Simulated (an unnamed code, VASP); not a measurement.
# ZrSe2: VASP beside the unnamed code

One calculation is typed for both programs; each brings its own data sets. How far apart do they land? Of the first pair: The structure shown is the start of the unnamed-code relaxation below; VASP solves that cell, so the two are compared at the walk's first step.

Program: the unnamed code. Level of theory: plane waves, with VASP 6.6.1 beside it; PBE with D3(BJ). Results are calculated unless marked as measured.

## 1. Starting point

Symmetry: P-3m1, No. 164, trigonal system. The conventional cell has a = 3.780 Å, b = 3.780 Å, c = 6.140 Å, α = 90.00°, β = 90.00°, γ = 120.00°. Nearest to Se lie 3 Zr at 2.69 Å. Nearest to Zr lie 6 Se at 2.69 Å. Farther neighbours and most contacts between anions are not listed.

## 2. The unnamed code: relaxation, PBE with D3(BJ)

The unnamed code runs on its default PAW (the set named soft_2) files.

The two programs are compared at the cell with which this relaxation starts, whose forces are those of its first step.

Input file input.yaml:

```yaml
crystal:
  lattice:
    - [3.78, 0.0, 0.0]
    - [-1.89, 3.2735760263, 0.0]
    - [0.0, 0.0, 6.14]
  atoms:
    - { symbol: Se, position: [0.3333333333, 0.6666666667, 0.0] }
    - { symbol: Zr, position: [0.0, 0.0, 0.2573289902] }
    - { symbol: Se, position: [0.6666666667, 0.3333333333, 0.5146579805] }
kpoints:
  mp_grid: { grid: [8, 8, 4] }
scf:
  occupations: { method: fixed }
  max_iter: 120
hamiltonian:
  xc: pbe
  dispersion: d3bj
output: {}
relax:
  f_tol: 0.01
  max_steps: 40
  cell: { fix: [a, b, angles] }
```

Started as:

```bash
dft run input.yaml --threads 4 --pin off --max-ram 10240MiB --backend cpu --events-out ev --progress --plain --runs-dir out
```

Numbers of over 12 decimals in the logs are rounded to 6 here.

What it wrote:

```text
Engine: dft, x86_64-unknown-linux-gnu
Pseudopotentials: kind: paw
Pseudopotential: Se, paw, valence charge 16, recommended cutoff 420 eV (normal), Se.paw
Pseudopotential: Zr, paw, valence charge 12, recommended cutoff 420 eV (normal), Zr.paw
Functional definition: PBE
  parameter kappa = 0.804
  parameter beta = 0.066725
  exchange = pbe_x(kappa = kappa, mu = beta*pi^2/3)
  correlation = pbe_c(beta = beta)
Crystal: 3 atoms, lattice volume = 75.977 Å³
Basis set: ecut = 420 eV, 1473 PW (Γ), exchange–correlation on 54×54×90 points (8 copies of the dense FFT grid, shifted against one another)
Bands: 27, of which v1, the nominal top of the filled ones, is band 22 counted from 1 (21 counted from 0)
Symmetry: 12 space group operations
Space group: P-3m1 (ITA 164), of the structure as read, at distance tolerance 4.2e-5 Å
k-points: 35 of 256
Non-local potential: Se, projectors of the file, l = 0: 2, l = 1: 2, l = 2: 3, l = 3: 1
Non-local potential: Zr, projectors of the file, l = 0: 3, l = 1: 2, l = 2: 2, l = 3: 2
PAW form: soft (Blöchl's): semilocal exchange-correlation on the pseudo side does not see the compensation charge
PAW one-centre angular grid: Se, 590 points (default); XC on 64 Gauss nodes
PAW one-centre angular grid: Zr, 590 points (default); XC on 64 Gauss nodes
Initial density: superposition of atomic densities (neutral atoms: chi_scale 0, normalization atom), corrected by the library's trained network
Initial wavefunctions: pseudopotential atomic-orbital guess
Functional: x = pbe(κ = 0.804, μ = 0.219515), c = pbe(β = 0.066725)
SCF iter   1: F=—  HF=-15127.201393 eV  |F-HF|=—  |Δ(HF+E_count)|=         —  Δρ=1.20e-3  dr2=1.02e-3  ethr=1.77e-3  ⟨swp⟩=4.0  Hψ=3399  notcnv=0  defer=56
preconditioner: auto → Resta (q_TF=auto, 2.491 Å⁻¹)  ε∞=5.7  [insulator: Δε(μ)=0.238 eV  Ē_g=7.889 eV  n_scr=22 (ndim 8)  ℏωp=17.0 eV  f_vac=0.047  ε∞_Penn≈5.7]
SCF iter   2: F=—  HF=-15127.201178 eV  |F-HF|=—  |Δ(HF+E_count)|=   2.15e-4  Δρ=6.43e-4  dr2=1.81e-4  ethr=2.32e-6  ⟨swp⟩=2.0  Hψ=2065  notcnv=0  defer=105
SCF iter   3: F=—  HF=-15127.201319 eV  |F-HF|=—  |Δ(HF+E_count)|=   1.41e-4  Δρ=2.32e-4  dr2=4.66e-5  ethr=4.12e-7  ⟨swp⟩=2.0  Hψ=1681  notcnv=0  defer=56
automatic band count: iteration 3 solves 26 bands in place of 27: the levels show a gap, and the empty bands left out lie too high to hold charge; the band table lists the bands solved (type scf.n_extra_bands for more)
SCF iter   4: F=—  HF=-15127.201337 eV  |F-HF|=—  |Δ(HF+E_count)|=   1.80e-5  Δρ=7.30e-5  dr2=4.12e-6  ethr=1.06e-7  ⟨swp⟩=2.0  Hψ=1190  notcnv=0  defer=1
SCF iter   5: F=—  HF=-15127.201340 eV  |F-HF|=—  |Δ(HF+E_count)|=   3.85e-6  Δρ=1.64e-5  dr2=2.57e-7  ethr=9.36e-9  ⟨swp⟩=2.0  Hψ=1183  notcnv=0  defer=5
SCF iter   6: F=-15127.201341 eV  HF=-15127.201341 eV  |F-HF|=2.74e-8  |Δ(HF+E_count)|=   2.48e-7  Δρ=5.53e-6  dr2=2.05e-8  ethr=2.27e-10  ⟨swp⟩=4.0  Hψ=3355  notcnv=0
SCF 1 converged in 6 iterations: F = -15127.201341 eV  dr2 = 2.05e-8
  greatest PAW one-centre occupation: 1.000 electrons in one spin orbital (limit 2), on the Se atom at site 2 (counted from 0), in its partial waves of l = 2
relax step   1: F+E_penalty+E_count = -15127.20134069 eV  Δ(F+E_penalty+E_count) = +0.000e0 eV  max|allowed force component| = 3.139e-2 eV/Å  Δτ_max = 0.0000 Å  P = -1.176 GPa  Ω = 75.977 Å³  fix = [a, b, alpha, beta, gamma]  reactions: a -1.425, b -1.425 GPa  (6 SCF iters, dr2 threshold 1.00e-7 eV, accepted)
[...]
relax step   2: F+E_penalty+E_count = -15127.20500002 eV  Δ(F+E_penalty+E_count) = -3.659e-3 eV  max|allowed force component| = 1.154e-1 eV/Å  Δτ_max = 0.0449 Å  P = -1.377 GPa  Ω = 74.255 Å³  energy of the carried Pulay correction = +1.751e-4 eV  fix = [a, b, alpha, beta, gamma]  reactions: a -1.777, b -1.777 GPa  (7 SCF iters, dr2 threshold 3.00e-7 eV, accepted)
[...]
relax step   3: F+E_penalty+E_count = -15127.20624834 eV  Δ(F+E_penalty+E_count) = -1.248e-3 eV  max|allowed force component| = 1.490e-3 eV/Å  Δτ_max = 0.0133 Å  P = -0.932 GPa  Ω = 74.376 Å³  energy of the carried Pulay correction = +1.627e-4 eV  fix = [a, b, alpha, beta, gamma]  reactions: a -1.395, b -1.395 GPa  (5 SCF iters, dr2 threshold 3.00e-7 eV, accepted)
[...]
relax step   4: F+E_penalty+E_count = -15127.20609967 eV  Δ(F+E_penalty+E_count) = +1.487e-4 eV  max|allowed force component| = 1.637e-3 eV/Å  Δτ_max = 0.0000 Å  P = -0.933 GPa  Ω = 74.376 Å³  fix = [a, b, alpha, beta, gamma]  reactions: a -1.395, b -1.395 GPa  stress off target by 9.44e-3 GPa on what of the cell is left free  SCF on the basis re-selected at this cell (its energy is not comparable with the rows above)  (6 SCF iters)
basis re-selected at this cell: Δ(F+E_penalty+E_count) = +1.487e-4 eV, ΔP = -0.001 GPa vs the last step (what re-selecting the basis moved, of the pressure what is left beyond the Pulay correction that the steps carried, after the strain that the cell walked since its last selection, with what the two solves' SCF thresholds leave and, on support functions, any second-order correction that the steps lacked; it is no m [...]
SCF converged after 6 iterations
Free energy (F): -15127.206100 eV
Harris-Foulkes:  -15127.206100 eV  (|F-HF|=2.18e-11)
Internal energy: -15127.206100 eV  (E = F + TS)
E sigma→0 (E₀):  -15127.206100 eV
Fermi energy:    9.511356 eV
--- Per-component energies (eV) ---
  E_band       = -872.750835
  E_kinetic    = 570.488171
  E_local      = -5655.738159  (includes V_loc(G=0)·N_el)
  E_nonlocal   = -1113.988317
  E_hartree    = 2677.884131
  E_xc         = -371.352553
  E_vxc        = -388.894155  (∫ρ·V_xc dr)
  E_paw        = -6775.311627  (= ΣΔE_a)
  E_vpaw       = 359.614527  (= ΣTr[D̂ρ^β])
  E_aug_tail   = -0.001175  (compensation charges beyond the density's cutoff)
  E_ewald      = -4457.993134
  E_disp       = -1.193438  (pairwise vdW)
  E_smearing   = -0.000000  (= −TS)
  E_closure    = 0.000000  (closes the sum)
  Σ components = -15127.206100   (vs F -15127.206100, Δ=0.00e0)
--- Forces (eV/Å), atoms counted from 1 ---
  atom   1  Se    -0.00000000    -0.00000000    -0.00163666
  atom   2  Zr    -0.00000000     0.00000000     0.00000000
  atom   3  Se    -0.00000000     0.00000000     0.00163666
  max |Σ_I F_I| component: 9.25e-18 eV/Å
--- Stress (GPa, compression-positive) ---
       -1.394792       0.000000      -0.000000
        0.000000      -1.394792      -0.000000
       -0.000000      -0.000000      -0.009439
  P = ⅓ Tr σ = -0.9330 GPa (-9.330 kbar)
--- Relaxed structure (3 steps of the walk, 3 accepted, 1 SCFs on fresh bases) ---
  F+E_penalty+E_count = -15127.20609967 eV   max|allowed force component| = 1.637e-3 eV/Å   (the final SCF, on the basis selected at the relaxed cell)
  cell:  # Å, volume = 74.3760 Å³
    - [3.780000, 0, 0]
    - [-1.890000, 3.273576, 0]
    - [0, 0, 6.010613]
  atoms:
    - { symbol: Se, position: [0.333333, 0.666667, -0.00514242] }
    - { symbol: Zr, position: [0, 0, 0.257329] }
    - { symbol: Se, position: [0.666667, 0.333333, 0.519800] }
```

It took 10 s on 4 threads of Intel Xeon Platinum 8488C (Sapphire Rapids), shared host; peak memory 0.58 GiB.

The column dr2 measures how far the density is from self-consistency, as an energy; F and HF (Harris–Foulkes) agree once it is small.

## 3. VASP: single point, PBE with D3(BJ), start cell, pair 1

The same cell, functional and mesh now go to VASP, with its own data sets.

Lines of VASP's logs that name or quote its potential files are left out.

Input file INCAR:

```
SYSTEM = ZrSe2
PREC = Accurate
ENCUT = 400
EDIFF = 1E-06
NELM = 120
ISMEAR = 0
SIGMA = 0.01
LREAL = .FALSE.
ALGO = Normal
GGA = PE
IVDW = 12
NBANDS = 18
LASPH = .TRUE.
LORBIT = 11
LWAVE = .FALSE.
LCHARG = .FALSE.
ISIF = 2
GGA_COMPAT = .FALSE.
```

Input file POSCAR:

```
ZrSe2
1.0
    3.7800000000      0.0000000000      0.0000000000
   -1.8900000000      3.2735760000      0.0000000000
    0.0000000000      0.0000000000      6.1400000000
Se Zr
2 1
Direct
    0.3333333333      0.6666666667      0.0000000000
    0.6666666667      0.3333333333      0.5146579805
    0.0000000000      0.0000000000      0.2573289902
```

Input file KPOINTS:

```
Automatic mesh
0
Gamma
8 8 4
0 0 0
```

PAW data sets: Se and Zr_sv (PBE family, release 64).

Started as:

```bash
mpirun -np 1 vasp_std
```

What it wrote:

```text
[banner, memory and clock lines left out]
running    1 mpi-ranks, on    1 nodes
 distrk:  each k-point on    1 cores,    1 groups
 distr:  one band on    1 cores,    1 groups

 POSCAR found type information on POSCAR SeZr
 POSCAR found :  2 types and       3 ions
 LDA part: xc-table for (Slater+PW92), standard interpolation
 POSCAR, INCAR and KPOINTS ok, starting setup
 FFT: planning ... GRIDC
 FFT: planning ... GRID_SOFT
 FFT: planning ... GRID
 WAVECAR not read
 entering main loop
       N       E                     dE             d eps       ncg     rms          rms(c)
DAV:   1     0.146706215856E+03    0.14671E+03   -0.10485E+04  1260   0.992E+02
DAV:   2    -0.106136708125E+02   -0.15732E+03   -0.15442E+03  1648   0.265E+02
DAV:   3    -0.209576171106E+02   -0.10344E+02   -0.10309E+02  2116   0.568E+01
DAV:   4    -0.211614204873E+02   -0.20380E+00   -0.20359E+00  1712   0.788E+00
DAV:   5    -0.211682281087E+02   -0.68076E-02   -0.68046E-02  1882   0.103E+00    0.130E+01
DAV:   6    -0.196211888617E+02    0.15470E+01   -0.56465E+00  1450   0.128E+01    0.525E+00
DAV:   7    -0.195633905664E+02    0.57798E-01   -0.43355E-01  1552   0.364E+00    0.263E+00
DAV:   8    -0.195614032788E+02    0.19873E-02   -0.93177E-02  1642   0.181E+00    0.478E-01
DAV:   9    -0.195623949366E+02   -0.99166E-03   -0.10742E-02  1462   0.719E-01    0.242E-01
DAV:  10    -0.195626853059E+02   -0.29037E-03   -0.90198E-04  1900   0.230E-01    0.938E-02
DAV:  11    -0.195626638198E+02    0.21486E-04   -0.33950E-05  1554   0.376E-02    0.258E-02
DAV:  12    -0.195626739810E+02   -0.10161E-04   -0.23620E-05  1406   0.300E-02    0.848E-03
DAV:  13    -0.195626748801E+02   -0.89913E-06   -0.12535E-06  1290   0.687E-03
   1 F= -.20728161E+02 E0= -.20728161E+02  d E =-.549777E-31
```

Parts of OUTCAR (step 3):

```text
ion  position               nearest neighbor table
   1  0.333  0.667  0.000-   3 2.69   3 2.69   3 2.69
   2  0.667  0.333  0.515-   3 2.69   3 2.69   3 2.69
   3  0.000  0.000  0.257-   1 2.69   2 2.69   1 2.69   1 2.69   2 2.69   2 2.69

  LATTYP: Found a hexagonal cell.
 ALAT       =     3.7800000000
 C/A-ratio  =     1.6243386243

 Subroutine GETGRP returns: Found 12 space group operations
 (whereof  6 operations were pure point group operations)

The static configuration has the point symmetry C_3v.
 The point group associated with its full space group is D_3d.

 Found     35 irreducible k-points:

   k-points           NKPTS =     35   k-points in BZ     NKDIM =     35   number of bands    NBANDS=     18

   dimension x,y,z NGX =    28 NGY =   28 NGZ =   40
   dimension x,y,z NGXF=    56 NGYF=   56 NGZF=   80

   ENCUT  =  400.0 eV  29.40 Ry    5.42 a.u.   6.16  6.16 10.01*2*pi/ulx,y,z

   NELECT =      24.0000    total number of electrons

 k-points in reciprocal lattice and weights: Automatic mesh
   0.00000000  0.00000000  0.00000000       0.004
   0.12500000  0.00000000  0.00000000       0.023
   0.25000000  0.00000000  0.00000000       0.023
   0.37500000 -0.00000000  0.00000000       0.023
   0.50000000  0.00000000  0.00000000       0.012
   0.12500000  0.12500000  0.00000000       0.023
   0.25000000  0.12500000  0.00000000       0.047
   0.37500000  0.12500000  0.00000000       0.047
   0.25000000  0.25000000  0.00000000       0.023
[...]
0.25000000  0.25000000  0.50000000       0.023
   0.37500000  0.25000000  0.50000000       0.023

 average (electrostatic) potential at core
       1 -53.2120       2 -53.2120       3 -80.0160

 E-fermi :   4.6434

 k-point     1 :       0.0000    0.0000    0.0000
  band No.  band energies     occupation
    ...
      8       1.8083      2.00000
      9       1.8083      2.00000
     10       4.4296      2.00000
     11       4.4296      2.00000
     12       4.5023      2.00000
     13       5.5102      0.00000
     14       5.5102      0.00000
     15       5.9136      0.00000
     16       8.6263      0.00000
     17       8.6263      0.00000
    ...

 k-point     2 :       0.1250    0.0000    0.0000
  band No.  band energies     occupation
    ...
      8       1.6004      2.00000
      9       1.8842      2.00000
     10       3.2939      2.00000
     11       3.9330      2.00000
     12       4.4040      2.00000
     13       5.5364      0.00000
     14       6.0107      0.00000
     15       6.1836      0.00000
     16       8.2989      0.00000
     17       8.6173      0.00000
    ...

 k-point     3 :       0.2500    0.0000    0.0000
  band No.  band energies     occupation
    ...
      8       1.2772      2.00000
      9       1.7224      2.00000
     10       2.0196      2.00000
     11       3.3565      2.00000
     12       3.7362      2.00000
     13       5.2600      0.00000
     14       6.5500      0.00000
     15       6.6866      0.00000
     16       8.7010      0.00000
     17       8.8450      0.00000
    ...

 Edisp (eV)   -1.16549

  Total      -0.65727    -0.65727    -0.29782     0.00000     0.00000     0.00000
  in kB     -13.86026   -13.86026    -6.28041     0.00000     0.00000     0.00000
  external pressure =      -11.33 kB  Pullay stress =        0.00 kB

  energy-cutoff  :      400.00
  volume of cell :       75.98
      direct lattice vectors                 reciprocal lattice vectors
     3.780000000  0.000000000  0.000000000     0.264550265  0.152738168  0.000000000
    -1.890000000  3.273576000  0.000000000     0.000000000  0.305476335  0.000000000
     0.000000000  0.000000000  6.140000000     0.000000000  0.000000000  0.162866450

 POSITION                                       TOTAL-FORCE (eV/Angst)
 -----------------------------------------------------------------------------------
     -0.00000      2.18238      0.00000         0.000000     -0.000000     -0.049713
      1.89000      1.09119      3.16000        -0.000000     -0.000000      0.049713
      0.00000      0.00000      1.58000        -0.000000      0.000000      0.000000
 -----------------------------------------------------------------------------------
    total drift:                                0.000000      0.000000      0.000002

  FREE ENERGIE OF THE ION-ELECTRON SYSTEM (eV)
  ---------------------------------------------------
  free  energy   TOTEN  =       -20.7281606091 eV

  energy  without entropy=      -20.7281606091  energy(sigma->0) =      -20.72816061

 total charge
# of ion       s       p       d       tot
------------------------------------------
    1        1.463   2.399   0.028   3.890
    2        1.463   2.399   0.028   3.890
    3        2.168   6.008   1.461   9.636
--------------------------------------------------
tot          5.094  10.805   1.517  17.417

[... 3 further parts left out ...]
```

The run ends at a pressure of -1.13 GPa, with forces up to 0.050 eV/Å.

## 4. Comparison

Known differences besides the potentials themselves: fixed occupations in the unnamed code, narrow Gaussian smearing in VASP; the data sets hold 44 valence electrons in the unnamed code (on its default PAW (the set named soft_2) files) and 24 in VASP; the cutoff is 420 eV in the unnamed code and 400 eV in VASP. Total energies have different zeros and are not compared.

Forces (eV/Å; atoms numbered as in POSCAR):

| atom | unnamed code x, y, z | VASP x, y, z |
| --- | --- | --- |
| Se1 | 0.000, 0.000, -0.031 | 0.000, 0.000, -0.050 |
| Se2 | 0.000, 0.000, 0.031 | 0.000, 0.000, 0.050 |
| Zr3 | 0.000, 0.000, 0.000 | 0.000, 0.000, 0.000 |

The forces differ by 8.6 meV/Å r.m.s., which is 36.9 % of the r.m.s. force of 0.023 eV/Å (both taken over all components).

## 5. The unnamed code: relaxation, PBE with D3(BJ)

This run makes the geometry at which the two programs are then compared. The cell compared in this pair holds 74.38 Å³, against 75.98 Å³ for the pair before.

The structure compared here is the end of the unnamed-code relaxation.

This is the run of step 2 again, met here at its other cell.

## 6. VASP: single point, PBE with D3(BJ), cell relaxed in part, pair 2

The same cell, functional and mesh now go to VASP, with its own data sets.

Edit INCAR of step 3 so:

```diff
@@ -2,3 +2,3 @@
 PREC = Accurate
-ENCUT = 400
+ENCUT = 500
 EDIFF = 1E-06
```

Input file POSCAR:

```
ZrSe2
1.0
    3.7800000000      0.0000000000      0.0000000000
   -1.8900000000      3.2735760263      0.0000000000
    0.0000000000      0.0000000000      6.0106129728
Se Zr
2 1
Direct
    0.3333333333      0.6666666667      0.9948575796
    0.6666666667      0.3333333333      0.5198004008
    0.0000000000      0.0000000000      0.2573289902
```

KPOINTS is that of step 3.

Started as:

```bash
mpirun -np 1 vasp_std
```

What it wrote:

```text
[... set-up lines as in an earlier step ...]
 entering main loop
       N       E                     dE             d eps       ncg     rms          rms(c)
DAV:   1     0.161440994767E+03    0.16144E+03   -0.11601E+04  1260   0.117E+03
DAV:   2    -0.961898940119E+01   -0.17106E+03   -0.16805E+03  1598   0.288E+02
DAV:   3    -0.208858278251E+02   -0.11267E+02   -0.11225E+02  2196   0.619E+01
DAV:   4    -0.211228660151E+02   -0.23704E+00   -0.23673E+00  1712   0.855E+00
[...]
DAV:  11    -0.195401183834E+02    0.25940E-04   -0.35177E-05  1528   0.397E-02    0.251E-02
DAV:  12    -0.195401273998E+02   -0.90164E-05   -0.20815E-05  1414   0.298E-02    0.801E-03
DAV:  13    -0.195401280000E+02   -0.60022E-06   -0.10647E-06  1130   0.678E-03
   1 F= -.20733240E+02 E0= -.20733240E+02  d E =-.131102E-09
```

From OUTCAR (step 6):

```text
 Edisp (eV)   -1.19311

  Total      -0.59883    -0.59883     0.04938     0.00000     0.00000     0.00000
  in kB     -12.89975   -12.89975     1.06372     0.00000     0.00000     0.00000
  external pressure =       -8.25 kB  Pullay stress =        0.00 kB

 POSITION                                       TOTAL-FORCE (eV/Angst)
 -----------------------------------------------------------------------------------
     -0.00000      2.18238      5.97970        -0.000000      0.000000     -0.019014
      1.89000      1.09119      3.12432         0.000000     -0.000000      0.019014
      0.00000      0.00000      1.54670         0.000000     -0.000000      0.000000
 -----------------------------------------------------------------------------------
    total drift:                               -0.000000      0.000000     -0.000003

  FREE ENERGIE OF THE ION-ELECTRON SYSTEM (eV)
  ---------------------------------------------------
  free  energy   TOTEN  =       -20.7332395278 eV

  energy  without entropy=      -20.7332395277  energy(sigma->0) =      -20.73323953

[... 1 part as in an earlier step ...]

[... 2 further parts left out ...]
[key lines of the parts left out:]
E-fermi :   4.9083
```

The run ends at a pressure of -0.82 GPa, with forces up to 0.019 eV/Å.

## 7. Differences

What differs besides the data sets and the points named for the pairs above, as far as they apply: the data sets hold 44 valence electrons in the unnamed code (on its default PAW (the set named soft_2) files) and 24 in VASP; the cutoff is 420 eV in the unnamed code and 500 eV in VASP; the unnamed code's pressure holds a Pulay correction, VASP's none. Total energies have different zeros and are not compared.

Both answers:

| quantity | unnamed code | VASP | difference |
| --- | --- | --- | --- |
| pressure (GPa) | -0.93 | -0.82 | -0.11 |
| gap on the k mesh (eV) | 0.077 | 0.073 | +0.004 |

The largest component of a force difference here is 17 meV/Å. A gap on the mesh is an upper bound, since the band edges may lie between its points.

## 8. Summary of results

* r.m.s. force difference (single point, PBE with D3(BJ), start cell, pair 1): 8.6 meV/Å
* difference in gap on the k mesh (single point, PBE with D3(BJ), cell relaxed in part, pair 2): 0.0041 eV
* r.m.s. force difference (single point, PBE with D3(BJ), cell relaxed in part, pair 2): 8.2 meV/Å

**Reading.** The r.m.s. force difference is 8.6 meV/Å (single point, PBE with D3(BJ), start cell, pair 1), within the 12 meV/Å picked in this series as the mark of a large difference. The data sets hold unlike numbers of valence electrons (44 in the unnamed code and 24 in VASP), so part of the differences may come from the potentials. Such differences can come from data sets, numerical settings and the points named under the comparisons, not from the functional's error against experiment.

[Lines on the potential files, build, host, timing and source positions are cut from VASP's logs without a mark.]

[Logs are printed without paths, hosts, clocks, repeated set-up lines and the standing remarks that a program may print on its own settings, such as how far it seeks lower states.]

[Hosts, paths, dates, database ids (printed as entryN), source tags and the programs' standing remarks are cut or masked in the printed files.]

[VASP runs that did not converge can be left out without a line of their own.]
